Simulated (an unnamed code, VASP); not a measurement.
# Cross-check of Pt (111) between VASP and the unnamed code, part 3 of 3

Wanted: the spread between two codes on one cell, functional and k mesh. Of the first pair: The structure shown is the start of the unnamed-code relaxation below; VASP solves that cell, so the two are compared at the walk's first step.

VASP 6.6.1 and the unnamed code.

So far. Step 5 (unnamed code: relaxation, PBEsol): This is the run of step 2 again, met here at its other cell. Step 7 (Comparison): The largest component of a force difference here is 17 meV/Å. Where the cell holds vacuum, a pressure given here is an average over it and none of the material.

### Step 8. VASP: single point, PBEsol, pair 3 (continued)

Level of this step: PBEsol; plane waves and PAW (Pt) (VASP).

Numbers of over 12 decimals in the logs are rounded to 6 here.

OUTCAR, selected parts (step 8):

```text
  Total      -20.8576527    -20.8576527     -4.7757814     -0.0000000      0.0000000     -0.0000000
  in kB      -47.9981309    -47.9981309    -10.9901429     -0.0000000      0.0000000     -0.0000000
  external PRESSURE =     -35.6621349 kB  Pullay stress =       0.0000000 kB

 POSITION                                       TOTAL-FORCE (eV/Angst)
 -----------------------------------------------------------------------------------
      0.00000      0.00000      9.00000         0.010916      0.006302      0.002791
      1.38593      0.80017     11.26321         0.000000      0.000000      0.135708
      2.76546      1.59664     13.50408        -0.135404     -0.078176      0.360634
      8.26396      4.77120     15.90418         0.851056      0.491358     -0.603014
      1.38593      2.40050      9.00000         0.000000     -0.012605      0.002791
      2.77186      3.20067     11.26321        -0.114296      0.065989      0.166902
      4.15779      4.00822     13.50408        -0.000000      0.156351      0.360634
      6.92965      2.46010     15.90418         0.000000     -0.982715     -0.603014
      2.77186      0.00000      9.00000        -0.010916      0.006302      0.002791
      4.15779      0.80017     11.26321         0.000000     -0.131978      0.166902
      5.55011      1.59664     13.50408         0.135404     -0.078176      0.360634
      5.59533      4.77120     15.90418        -0.851056      0.491358     -0.603014
      4.15779      2.40050      9.00000        -0.000000      0.000000     -0.043439
      5.54372      3.20067     11.26321         0.114296      0.065989      0.166902
      6.92965      4.00083     13.58439         0.000000      0.000000     -0.346785
      4.15779      2.40050     15.71424         0.000000      0.000000      0.472576
 -----------------------------------------------------------------------------------
    total drift:                               -0.000000     -0.000000     -0.000202

  FREE ENERGIE OF THE ION-ELECTRON SYSTEM (eV)
  ---------------------------------------------------
  free  energy   TOTEN  =      -105.6968694681 eV

  energy  without entropy=     -104.8237942295  energy(sigma->0) =     -105.26033185

[... 3 further parts left out ...]
[key lines of the parts left out:]
E-fermi :   0.0052
```

### Step 9. The unnamed code: single point, PBEsol, pair 3

The same cell, functional, mesh and smearing now go to the unnamed code, which takes its cutoff from its data sets.

The cell is taken from a series of runs on this material, whose earlier steps may have relaxed, scaled, displaced or heated it; both programs get it as it stands.

input.yaml reads:

```yaml
crystal:
  lattice:
    - [5.5437171645, 1.0e-10, 0.0]
    - [2.7718585822, 4.8009998959, 0.0]
    - [0.0, 0.0, 26.1588668258]
  atoms:
    - { symbol: Pt, position: [0.0, 0.0, 0.3440516005] }
    - { symbol: Pt, position: [0.1666666667, 0.1666666667, 0.4305696088] }
    - { symbol: Pt, position: [0.3325642557, 0.3325642557, 0.5162334248] }
    - { symbol: Pt, position: [-0.0062066693, -0.0062066693, 0.6079843693] }
    - { symbol: Pt, position: [0.0, 0.5, 0.3440516005] }
    - { symbol: Pt, position: [0.1666666667, 0.6666666667, 0.4305696088] }
    - { symbol: Pt, position: [0.3325642557, 0.8348714886, 0.5162334248] }
    - { symbol: Pt, position: [-0.0062066693, 0.5124133386, 0.6079843693] }
    - { symbol: Pt, position: [0.5, 0.0, 0.3440516005] }
    - { symbol: Pt, position: [0.6666666667, 0.1666666667, 0.4305696088] }
    - { symbol: Pt, position: [0.8348714886, 0.3325642557, 0.5162334248] }
    - { symbol: Pt, position: [0.5124133386, -0.0062066693, 0.6079843693] }
    - { symbol: Pt, position: [0.5, 0.5, 0.3440516005] }
    - { symbol: Pt, position: [0.6666666667, 0.6666666667, 0.4305696088] }
    - { symbol: Pt, position: [0.8333333333, 0.8333333333, 0.5193036125] }
    - { symbol: Pt, position: [0.5, 0.5, 0.6007232962] }
kpoints:
  mp_grid: { grid: [6, 6, 1] }
hamiltonian:
  xc: pbesol
scf:
  occupations: { method: fermi_dirac, width: 0.1 }
  convergence: { dr2_threshold: 1.0e-08 }
efield:
  axis: 3
  dipole_correction: true
  ramp_position: 0.97
  ramp_width: 0.06
output:
  write_potential: true
  write_density: true
  volumetric_format: npy
```

Started as:

```bash
$ dft run input.yaml --threads 4 --pin off --max-ram 12288MiB --backend cpu --events-out ev --progress --plain --runs-dir out
```

The program printed:

```text
[...]
Crystal: 16 atoms, lattice volume = 696.228 Å³
Basis set: ecut = 420 eV, 13659 PW (Γ)
Bands: 173, of which v1, the nominal top of the filled ones, is band 144 counted from 1 (143 counted from 0)
Symmetry: 6 space group operations
[...]
k-points: 7 of 36 (time reversal used)
[...]
k-point 0: bands = [... 140 lower, 4.5079, 4.5265, 4.7517, 4.7852, 4.7852, 4.8003, 4.8134, 4.8134, ... 25 higher]
  k-point 1: bands = [... 140 lower, 4.2017, 4.3037, 4.3341, 4.3782, 4.4986, 4.5428, 4.5523, 4.6117, ... 25 higher]
  k-point 2: bands = [... 140 lower, 3.8821, 3.9299, 3.9318, 4.2128, 4.2192, 4.2525, 4.3222, 4.5266, ... 25 higher]
  k-point 6: bands = [... 140 lower, 3.7173, 3.8136, 3.8137, 3.8615, 3.9094, 3.9197, 3.9369, 3.9458, ... 25 higher]
[key lines of the parts left out:]
SCF converged after 13 iterations
Free energy (F): -198135.367558 eV
Fermi energy:    4.217281 eV
Dipole field:    D = -0.000929 V/Å  (p = -0.003575 e·Å, saw-weighted, corrected)
Work function:   Φ+ = 5.8158 eV   Φ− = 5.7915 eV
```

Wall time 38 s (4 threads of Intel Xeon Platinum 8259CL at 2.50GHz (Skylake/Cascade Lake), shared host); peak memory 2.7 GiB.

### Step 10. Side by side

What differs besides the data sets and the points named for the pairs above, as far as they apply: the data sets hold 288 valence electrons in the unnamed code (on its default PAW (the set named soft_2) files) and 160 in VASP. Total energies have different zeros and are not compared.

The two programs side by side:

| quantity | unnamed code | VASP | difference |
| --- | --- | --- | --- |
| work function, lower of the two faces (eV) | 5.79 | 5.80 | -0.01 |
| work function, higher of the two faces (eV) | 5.82 | 5.82 | -0.01 |

Where the cell holds vacuum, a pressure given here is an average over it and none of the material.

### Step 11. Outcome

```
r.m.s. force difference (single point, PBEsol, start cell, pair 1)                                                 : 7.0 meV/Å
difference in work function, higher of the two faces (single point, PBEsol, relaxed atoms in a fixed cell, pair 2) : -0.0079 eV
r.m.s. force difference (single point, PBEsol, relaxed atoms in a fixed cell, pair 2)                              : 6.8 meV/Å
difference in work function, higher of the two faces (single point, PBEsol, pair 3)                                : -0.0070 eV
```

**Reading.** The r.m.s. force difference is 7.0 meV/Å (single point, PBEsol, start cell, pair 1), within the 12 meV/Å picked in this series as the mark of a large difference. The data sets hold unlike numbers of valence electrons (72 in the unnamed code and 40 in VASP and 288 in the unnamed code and 160 in VASP), so part of the differences may come from the potentials. VASP runs on this material, other cells and data sets included, that failed, so that no pair exists: single point, PBEsol (crashed) and single point, PBEsol (not converged). Such differences can come from data sets, numerical settings and the points named under the comparisons, not from the functional's error against experiment.

[Lines on the potential files, build, host, timing and source positions are cut from VASP's logs without a mark.]

[Logs are printed without paths, hosts, clocks, repeated set-up lines and the standing remarks that a program may print on its own settings, such as how far it seeks lower states.]

[Hosts, paths, dates, database ids (printed as entryN), source tags and the programs' standing remarks are cut or masked in the printed files.]

[VASP runs that did not converge can be left out without a line of their own.]
